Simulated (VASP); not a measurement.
Input:

```xyz
1
Lattice="-1.3472 1.3472 1.3472 1.3472 -1.3472 1.3472 1.3472 1.3472 -1.3472" Properties=species:S:1:pos:R:3 pbc="T T T"
Fe     0.0000     0.0000     0.0000
```
Starting moments (μB, in the order of the record's atoms Fe): 2.0.

Level of theory: LDA (Ceperley-Alder, Perdew-Zunger), VASP's LDA PAW potentials (set 64) (plane waves; VASP 6.6.1). Settings: 520 eV cut-off, 18×18×18 Γ-centred mesh, first-order Methfessel-Paxton smearing of 0.10 eV, potentials Fe.

Problem. The job: Fe (bcc), 1 atom, LDA, static run, 520 eV, 18×18×18 Γ-centred mesh. Roughly how much core time does it take on a busy server core?

Solution. About 20 core-seconds (one run on a shared machine, a rough figure). It had 195 irreducible k-points, 9 bands, up to 273 plane waves and 14 electronic steps.

The compound is Fe in the bcc structure. This cell is one point of a volume scan, at 0.94 of the reference volume.
